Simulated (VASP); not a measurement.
Level of theory: PBEsol GGA with spin-orbit coupling, VASP's PBE PAW potentials (set 64) (plane waves; VASP).

The input files of a VASP run:

INCAR:
```
# general
SYSTEM       =Ca2GaCu2
PREC         =Accurate
ENCUT        =300
LREAL        =.FALSE.
LASPH        =.TRUE.

# electronic loop
EDIFF        =1E-6
NELM         =100
ALGO         =Normal
LMAXMIX      =4

# smearing
ISMEAR       =-1
SIGMA        =0.1

# functional
GGA          =PS
GGA_COMPAT   =.FALSE.

# spin
MAGMOM       =15*0.0
LSORBIT      =.TRUE.
LNONCOLLINEAR=.TRUE.

# ions
ISIF         =2

# output
LWAVE        =.FALSE.
LCHARG       =.FALSE.
LORBIT       =11
```

**POSCAR**
```
Ca2GaCu2
1
   -2.1868620000     2.7286480000     4.5802410000
    2.1868620000    -2.7286480000     4.5802410000
    2.1868620000     2.7286480000    -4.5802410000
Ca Ga Cu
2 1 2
Direct
  0.3054900000   0.8054900000   0.5000000000
  0.6945100000   0.1945100000   0.5000000000
  0.0000000000   0.0000000000   0.0000000000
  0.7464700000   0.5000000000   0.2464700000
  0.2535300000   0.5000000000   0.7535300000
```

**KPOINTS**
```
kpoints
0
gamma
  5 5 5
0 0 0
```

POTCAR, in this order: Ca_sv Ga_d Cu (PBE.64 set). Program: vasp_ncl.

**Question.** What will the output report for the number of irreducible k-points (NKPTS), largest plane-wave count, number of space-group operations, FFT grid (NGX, NGY, NGZ)?

**Answer.** 
```json
{
 "number of irreducible k-points (NKPTS)": "27",
 "largest_plane_wave_count": "2620",
 "number_of_space_group_operations": "8",
 "FFT grid (NGX, NGY, NGZ)": "36 × 36 × 36"
}
```

The structure comes from a computed database's Ca2GaCu2 entry; how it stands against other phases isn't given here. The cell was not relaxed at this level. The k-mesh is coarse (spacing up to 0.37 per Å, 2π included), so the numbers may not be converged in it. The run is one of a series of settings (GGA_COMPAT = .FALSE., LNONCOLLINEAR = .TRUE., LSORBIT = .TRUE., MAGMOM = 0.0 0.0 0.0 0.0 0.0 0.0 0.0 0.0 0.0 0.0 0.0 0.0 0.0 0.0 0.0, program vasp_ncl against the base run), some of them coarse on purpose.
